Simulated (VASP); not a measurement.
A VASP calculation is set up with these files.

### POSCAR
```
MgTe
3.2537810
  0.0000000000   0.9999999547   0.9999999547
  0.9999999547   0.0000000000   0.9999999547
  0.9999999547   0.9999999547   0.0000000000
Mg Te
1 1
Cartesian
  0.0000000000   0.0000000000   0.0000000000
  0.4999999774   0.4999999774   0.4692665014
```

KPOINTS:
```
Regular mesh
0
gamma
6 6 6
0 0 0
```

### INCAR
```
SYSTEM=MgTe
PREC=Accurate; ENCUT=480; LREAL=.FALSE.
LASPH=.TRUE.
EDIFF=1E-7; NELM=100; ALGO=Normal
LMAXMIX=4
ISMEAR=0; SIGMA=0.05
GGA=PE
ISIF=2
LWAVE=.FALSE.; LCHARG=.FALSE.
```

POTCAR, in this order: Mg Te (PBE.64 set). Program: vasp_std.

Write an equivalent input for Quantum ESPRESSO's pw.x.

One equivalent input (not run):
```
&CONTROL
  calculation = 'scf'
  pseudo_dir = './pseudo'
  outdir = './out'
  tprnfor = .true.
  tstress = .true.
/
&SYSTEM
  ibrav = 0
  nat = 2
  ntyp = 2
  ecutwfc = 84
  occupations = 'smearing'
  smearing = 'gaussian'
  degauss = 0.003675
  input_dft = 'pbe'
/
&ELECTRONS
  conv_thr = 7.3e-09
  electron_maxstep = 100
/
ATOMIC_SPECIES
  Mg 24.305 Mg.upf
  Te 127.600 Te.upf
CELL_PARAMETERS angstrom
     0.0000000    3.2537809    3.2537809
     3.2537809    0.0000000    3.2537809
     3.2537809    3.2537809    0.0000000
ATOMIC_POSITIONS crystal
  Mg   0.0000000  0.0000000  0.0000000
  Te   0.2346333  0.2346333  0.2653667
K_POINTS automatic
  6 6 6 0 0 0
```
What does not carry over: the potentials are each code's own (VASP's PAW set, PseudoDojo norm-conserving files in pw.x), so ENCUT and ecutwfc are chosen apart and not converted; conv_thr bounds pw.x's estimated SCF error, while EDIFF bounds the energy change between steps.

The compound is MgTe in the zinc blende structure, whereas wurtzite is the usual form. This cell was strained or had an atom moved on purpose.
